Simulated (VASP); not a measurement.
A convergence study with VASP on La (space group no. 194 when undisturbed): one setting is varied, all else stays as given below, so the limit is that of these other settings. One atom is moved off its site, so that forces are finite.

```yaml
crystal:
  lattice:
    - [1.87557, -3.24859, 0.00000]
    - [1.87557, 3.24859, 0.00000]
    - [0.00000, 0.00000, 12.09920]
  atoms:
    - { symbol: La, position: [0.00000, 0.00000, 0.50413] }
    - { symbol: La, position: [0.00000, 0.00000, 0.00000] }
    - { symbol: La, position: [0.33333, 0.66667, 0.25000] }
    - { symbol: La, position: [0.66667, 0.33333, 0.75000] }
```

All values below come from PBEsol GGA, VASP's PBE PAW potentials (set 64) (plane waves; VASP). The tightest run used: 720 eV cut-off, 10×10×3 Γ-centred mesh, Fermi-Dirac smearing of 0.10 eV, potentials La.

### Question
The settings run are ENCUT = 105; ENCUT = 120; ENCUT = 135; ENCUT = 150; ENCUT = 165; ENCUT = 180; ENCUT = 210; ENCUT = 240; ENCUT = 270; ENCUT = 330; ENCUT = 360; ENCUT = 405; ENCUT = 450; ENCUT = 525; ENCUT = 600; ENCUT = 720. From which on does the energy per atom stay within 0.002 eV/atom of the tightest run?

### Answer
From ENCUT = 330 on: it is off by 0.0000 there and by no more than 0.002 in any finer run, while ENCUT = 270 is off by 0.0026.
```csv
setting,E (eV/atom),pressure (GPa),largest force (eV/Å),plane waves,difference judged (eV/atom)
ENCUT = 105,-4.5064,-83.27,0.063,373,0.8219
ENCUT = 120,-5.0433,-45.67,0.304,454,0.2851
ENCUT = 135,-5.2591,-23.99,0.146,551,0.0693
ENCUT = 150,-5.2484,-12.41,0.118,629,0.0800
ENCUT = 165,-5.2769,-6.71,0.076,724,0.0514
ENCUT = 180,-5.3092,-3.91,0.078,832,0.0192
ENCUT = 210,-5.3369,-2.01,0.088,1048,0.0085
ENCUT = 240,-5.3353,-1.92,0.086,1260,0.0069
ENCUT = 270,-5.3310,-1.93,0.086,1515,0.0026
ENCUT = 330,-5.3283,-1.81,0.086,2040,0.0000
ENCUT = 360,-5.3284,-1.78,0.086,2308,0.0000
ENCUT = 405,-5.3284,-1.78,0.086,2751,0.0000
ENCUT = 450,-5.3281,-1.79,0.086,3245,0.0003
ENCUT = 525,-5.3278,-1.78,0.087,4052,0.0005
ENCUT = 600,-5.3279,-1.77,0.087,4955,0.0005
ENCUT = 720,-5.3284,-1.77,0.086,6486,0.0000
```

Left out are rungs that failed or repeat a setting and relaxations that didn't move; long series are thinned to 24 rows.

The structure is a typed La crystal (space group no. 194). The cell was not relaxed at this level, it is distorted from the ideal structure.
